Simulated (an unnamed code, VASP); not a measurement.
# SiO2 (amorphous SiO2): VASP beside the unnamed code, part 2 of 2

Aim: how closely do two programs agree when they are given the same cell, functional and k mesh? Of the first pair: The structure shown is the start of the unnamed-code relaxation below; VASP solves that cell, so the two are compared at the walk's first step.

VASP 6.6.1 and the unnamed code.

So far. Step 3 (VASP: single point, PBE, start cell, pair 1): The run ends at a pressure of -0.04 GPa, with forces up to 2.4 eV/Å.

## 6. VASP: single point, PBE, relaxed cell, pair 2

Level of this step: PBE; plane waves and PAW (Si, O) (VASP).

The same cell, functional, mesh and smearing now go to VASP, with its own data sets.

INCAR

```
SYSTEM = SiO2
PREC = Accurate
ENCUT = 600
EDIFF = 1E-06
NELM = 120
ISMEAR = -1
SIGMA = 0.025
LREAL = Auto
ALGO = Normal
GGA = PE
NBANDS = 328
LORBIT = 11
LWAVE = .FALSE.
LCHARG = .FALSE.
ISIF = 2
LASPH = .TRUE.
GGA_COMPAT = .FALSE.
EFERMI = MIDGAP
NCORE = 2
```

POSCAR

```
SiO2
1.0
   11.2244180000     -0.3973410000      0.0630510000
   -0.3973410000     11.2840000000     -0.2523100000
    0.0630510000     -0.2523100000     10.9390020000
Si O
32 64
Direct
    0.1950500000      0.6617300000      0.1888300000
    0.9202500000      0.2699700000      0.2091000000
    0.4382100000      0.5544600000      0.8644700000
    0.0114600000      0.0899200000      0.5691600000
    0.6203300000      0.5105700000      0.5379000000
    0.8563800000      0.9084800000      0.4126100000
    0.2322000000      0.7682600000      0.5572400000
    0.6412800000      0.5846900000      0.2801100000
    0.8285800000      0.8025400000      0.9239700000
    0.8279100000      0.0465600000      0.7853800000
    0.2754300000      0.1963100000      0.7898600000
    0.2771900000      0.2977300000      0.0529700000
    0.5238000000      0.0136800000      0.1571900000
    0.6454500000      0.3727100000      0.8528300000
    0.4968300000      0.0807600000      0.4403500000
    0.7171600000      0.1833800000      0.0188900000
    0.4064500000      0.5270500000      0.1312700000
    0.9070600000      0.4771300000      0.7946200000
    0.8309600000      0.4559000000      0.3850600000
    0.0163200000      0.6862400000      0.4174400000
    0.2351400000      0.5589900000      0.6882900000
    0.0595900000      0.4554900000      0.0399800000
    0.0825000000      0.3290100000      0.6586900000
    0.6209300000      0.7116700000      0.7479700000
    0.5091400000      0.2820700000      0.6333100000
    0.2120100000      0.9121400000      0.7892200000
    0.2614700000      0.9120800000      0.0651400000
    0.7155600000      0.8420900000      0.1916600000
    0.6590300000      0.9314400000      0.5971400000
    0.2286700000      0.9930300000      0.4437000000
[... 60 atom lines left out ...]
    0.3110800000      0.5892200000      0.2229200000
    0.1575600000      0.6370600000      0.7897300000
    0.3834500000      0.3833300000      0.1165500000
    0.1159300000      0.6705000000      0.3120400000
    0.3541000000      0.0690100000      0.4666600000
    0.9529600000      0.3682000000      0.7078000000
```

KPOINTS

```
Automatic mesh
0
Gamma
1 1 1
0 0 0
```

PAW data sets: Si and O (PBE family, release 64).

Run with:

```
$ mpirun -np 8 vasp_gam
```

The log of the run:

```text
[... set-up lines as in an earlier step ...]
 entering main loop
       N       E                     dE             d eps       ncg     rms          rms(c)
DAV:   1     0.505601487066E+04    0.50560E+04   -0.32446E+05   672   0.170E+03
DAV:   2    -0.400350717170E+03   -0.54564E+04   -0.52876E+04   808   0.390E+02
DAV:   3    -0.844450138491E+03   -0.44410E+03   -0.44145E+03   784   0.118E+02
DAV:   4    -0.853789912387E+03   -0.93398E+01   -0.93038E+01   808   0.184E+01
[...]
DAV:  15    -0.753597823959E+03    0.50654E-04   -0.12834E-04   872   0.519E-02    0.108E-02
DAV:  16    -0.753597827848E+03   -0.38897E-05   -0.86539E-05   792   0.220E-02    0.203E-02
DAV:  17    -0.753597827072E+03    0.77653E-06   -0.20310E-06   576   0.331E-03
   1 F= -.75359783E+03 E0= -.75359783E+03  d E =0.000000E+00
```

From OUTCAR (step 6):

```text
  Total       -1.0968230     -0.9896413     -1.1412133      0.0306773      0.0919247     -0.0067475
  in kB       -1.2706287     -1.1464627     -1.3220532      0.0355385      0.1064914     -0.0078167
  external PRESSURE =      -1.2463815 kB  Pullay stress =       0.0000000 kB

 POSITION                                       TOTAL-FORCE (eV/Angst)
 -----------------------------------------------------------------------------------
      1.93830      7.34182      1.91095        -0.004176      0.032588      0.017134
     10.23518      2.62793      2.27725        -0.011734     -0.037061      0.022823
      4.75285      5.86429      9.34417        -0.016256     -0.015179      0.003991
      0.12879      0.86650      6.20408         0.003701      0.012960      0.018968
      6.79389      5.37907      5.79438        -0.011369      0.016283      0.031020
[...]
0.56626      9.32890      8.24701        -0.002050      0.006172     -0.011099
      9.81221      3.26262      3.73983        -0.000598      0.004639      0.002227
      6.21262      9.73826      1.64872         0.006048     -0.003182     -0.000978
     10.46945      7.68632     10.03207        -0.000902     -0.006977      0.008510
      1.72333      2.77546      8.28115         0.007176     -0.000974     -0.008720
      1.50544     -0.02569      6.06861        -0.007152     -0.005322      0.000610
      5.62568      4.37487      6.35002         0.002453     -0.003873      0.004855
      1.92798      0.28236      3.50612         0.005854      0.002015      0.005500
[...]
-----------------------------------------------------------------------------------
    total drift:                               -0.021237      0.015091     -0.012785

  FREE ENERGIE OF THE ION-ELECTRON SYSTEM (eV)
  ---------------------------------------------------
  free  energy   TOTEN  =      -753.5978270717 eV

  energy  without entropy=     -753.5978270717  energy(sigma->0) =     -753.59782707

[... 1 part as in an earlier step ...]

[... 2 further parts left out ...]
[key lines of the parts left out:]
E-fermi :   2.8323
```

The run ends at a pressure of -0.12 GPa, with forces up to 0.061 eV/Å.

## 7. Differences

What differs besides the data sets and the points named for the pairs above, as far as they apply: the cutoff is 420 eV in the unnamed code and 600 eV in VASP (PREC = Accurate, projectors in real space). Total energies have different zeros and are not compared.

Compared:

```csv
quantity,unnamed code,VASP,difference
pressure (GPa),-0.01,-0.12,+0.12
gap on the k mesh (eV),5.357,5.359,-0.002
```

The largest component of a force difference here is 46 meV/Å. A gap on the mesh is an upper bound, since the band edges may lie between its points.

## 8. Outcome

- r.m.s. force difference (single point, PBE, start cell, pair 1): 1.8 % of the r.m.s. force
- r.m.s. force difference (single point, PBE, relaxed cell, pair 2): 14 meV/Å

What this shows: The r.m.s. force difference is 14 meV/Å (single point, PBE, relaxed cell, pair 2), beyond the 12 meV/Å picked in this series as the mark of a large difference. What causes the difference of the single point, PBE, relaxed cell, pair 2 pair stays open here. How closely two codes agree says nothing of how well the functional describes the real material.

[Lines on the potential files, build, host, timing and source positions are cut from VASP's logs without a mark.]

[Logs are printed without paths, hosts, clocks, repeated set-up lines and the standing remarks that a program may print on its own settings, such as how far it seeks lower states.]

[Hosts, paths, dates, database ids (printed as entryN), source tags and the programs' standing remarks are cut or masked in the printed files.]

[VASP runs that did not converge can be left out without a line of their own.]
